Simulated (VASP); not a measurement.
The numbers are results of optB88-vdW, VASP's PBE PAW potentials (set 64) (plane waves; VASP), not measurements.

VASP input:

File KPOINTS:
```
Automatic mesh
0
Gamma
5 5 4
0 0 0
```

**INCAR**
```
SYSTEM = PbO
AGGAC = 0.0
NELM = 100
LMAXMIX = 4   # l cut-off of mixed one-centre charges
ALGO = Normal
NSW = 60   # most ionic steps
ENCUT = 580   # plane-wave cut-off (eV)
SIGMA = 0.05   # width (eV)
PARAM2 = 0.22
PREC = Accurate
LCHARG = .FALSE.
LASPH = .TRUE.   # aspherical one-centre terms
LWAVE = .FALSE.
GGA = BO
ISMEAR = 0
IBRION = 2   # conjugate gradients
LUSE_VDW = .TRUE.
PARAM1 = 0.1833333333
EDIFFG = -0.02   # ionic stop
EDIFF = 1E-6   # SCF stop (eV)
ISIF = 3
LREAL = .FALSE.   # projection in real space or not
```

### POSCAR
```
PbO
1.0
  4.0489636219   0.0000000000   0.0000000000
  0.0000000000   4.0489636219   0.0000000000
  0.0000000000   0.0000000000   5.0479958622
Pb O
2 2
Cart
  2.0244818109   0.0000000000   3.8568609710
  4.0489636219   2.0244818109   1.1911348912
  2.0244818109   2.0244818109   0.0000000000
  0.0000000000   0.0000000000   0.0000000000
```

POTCAR, in this order: Pb_d O (PBE.64 set). Program: vasp_std.

Output of the run:

**OSZICAR**
```
       N       E                     dE             d eps       ncg     rms          rms(c)
DAV:   1     0.486162411843E+03    0.48616E+03   -0.21583E+04   864   0.211E+03
DAV:   2     0.473802417868E+02   -0.43878E+03   -0.43119E+03   904   0.520E+02
DAV:   3    -0.150784083246E+02   -0.62459E+02   -0.61360E+02  1176   0.204E+02
DAV:   4    -0.171950001146E+02   -0.21166E+01   -0.21152E+01   936   0.431E+01
DAV:   5    -0.172755996122E+02   -0.80599E-01   -0.80595E-01  1232   0.797E+00    0.132E+01
DAV:   6    -0.123420387881E+02    0.49336E+01   -0.41433E+01  1368   0.475E+01    0.594E+00
DAV:   7    -0.120873337241E+02    0.25471E+00   -0.41465E+00  1128   0.154E+01    0.256E+00
DAV:   8    -0.120808626725E+02    0.64711E-02   -0.89410E-01  1176   0.677E+00    0.118E+00
DAV:   9    -0.120532715777E+02    0.27591E-01   -0.16054E-01  1352   0.341E+00    0.294E-01
DAV:  10    -0.120549070537E+02   -0.16355E-02   -0.17621E-02   944   0.845E-01    0.754E-02
DAV:  11    -0.120549105835E+02   -0.35299E-05   -0.30485E-03  1480   0.436E-01    0.848E-02
DAV:  12    -0.120548268450E+02    0.83739E-04   -0.32103E-04  1224   0.205E-01    0.448E-02
DAV:  13    -0.120548076557E+02    0.19189E-04   -0.11409E-04  1360   0.805E-02    0.997E-03
DAV:  14    -0.120548068253E+02    0.83043E-06   -0.58887E-06  1088   0.209E-02
   1 F= -.12054807E+02 E0= -.12054807E+02  d E =-.120548E+02
```

File OUTCAR:
```
------------------------ aborting loop because EDIFF is reached ----------------------------------------
  FORCE on cell =-STRESS in cart. coord.  units (eV):
  Direction    XX          YY          ZZ          XY          YZ          ZX
  --------------------------------------------------------------------------------------
  Total       -0.0097405     -0.0097405     -0.0139642      0.0000000      0.0000000      0.0000000
  in kB       -0.1885755     -0.1885755     -0.2703459      0.0000000      0.0000000      0.0000000
  external PRESSURE =      -0.2158323 kB  Pullay stress =       0.0000000 kB
  volume of cell :       82.76
      direct lattice vectors                 reciprocal lattice vectors
     4.048963622  0.000000000  0.000000000     0.246976781  0.000000000  0.000000000
     0.000000000  4.048963622  0.000000000     0.000000000  0.246976781  0.000000000
     0.000000000  0.000000000  5.047995862     0.000000000  0.000000000  0.198098419
 POSITION                                       TOTAL-FORCE (eV/Angst)
 -----------------------------------------------------------------------------------
      2.02448      0.00000      3.85686         0.000000      0.000000      0.000185
      0.00000      2.02448      1.19113        -0.000000      0.000000     -0.000185
      2.02448      2.02448      0.00000        -0.000000     -0.000000      0.000000
      0.00000      0.00000      0.00000        -0.000000      0.000000      0.000000
 -----------------------------------------------------------------------------------
    total drift:                                0.000000     -0.000000      0.000000
  FREE ENERGIE OF THE ION-ELECTRON SYSTEM (eV)
  ---------------------------------------------------
  free  energy   TOTEN  =       -12.0548068253 eV

  energy  without entropy=      -12.0548068253  energy(sigma->0) =      -12.05480683

 reached required accuracy - stopping structural energy minimisation
```
(Selected blocks of OUTCAR.)

File OUTCAR:
```
 val. band max:        4.3718434971   @ k =   0.0000   0.0000   0.0000

 cond. band min:       6.2047386150   @ k =   0.4000   0.4000   0.0000


 Fermi energy:         4.5923693662

 k-point     1 :       0.0000    0.0000    0.0000
  band No.  band energies     occupation
      1     -13.4469      2.00000
      2     -13.0588      2.00000
      3     -11.4588      2.00000
      4     -11.4588      2.00000
      5     -11.4110      2.00000
      6     -11.3754      2.00000
      7     -11.3221      2.00000
      8     -11.2630      2.00000
      9     -11.2630      2.00000
     10     -11.2609      2.00000
     11     -11.2316      2.00000
     12      -9.9147      2.00000
     13      -2.5504      2.00000
     14      -2.1673      2.00000
     15       0.4930      2.00000
     16       0.4930      2.00000
     17       2.9413      2.00000
     18       2.9564      2.00000
     19       2.9564      2.00000
     20       4.3718      2.00000
     21       6.7426      0.00000
     22       9.8301      0.00000
     23       9.9333      0.00000
     24       9.9333      0.00000

 k-point     2 :       0.2000    0.0000    0.0000
  band No.  band energies     occupation
      1     -13.3809      2.00000
      2     -13.0757      2.00000
      3     -11.4426      2.00000
      4     -11.4375      2.00000
      5     -11.3873      2.00000
      6     -11.3562      2.00000
      7     -11.3322      2.00000
      8     -11.2818      2.00000
      9     -11.2707      2.00000
     10     -11.2459      2.00000
     11     -11.1478      2.00000
     12     -10.0234      2.00000
     13      -2.7000      2.00000
     14      -2.1964      2.00000
     15       0.6440      2.00000
     16       0.7180      2.00000
     17       2.3435      2.00000
     18       2.7086      2.00000
     19       2.8315      2.00000
     20       4.3348      2.00000
     21       7.6122      0.00000
     22       8.3070      0.00000
     23      10.0115      0.00000
     24      10.1264      0.00000
...
```

Unless said otherwise, spin-orbit coupling is left out, though it shifts the bands of the heavy elements here.

The compound is PbO in the litharge structure. It was relaxed first. The start is the result of an earlier pass. The band edges are only the extremes on the 5 × 5 × 4 mesh, which leaves out the zone corner M (0.5, 0.5, 0), where the conduction band of litharge has its minimum. The gap between them is thus too wide for this functional.
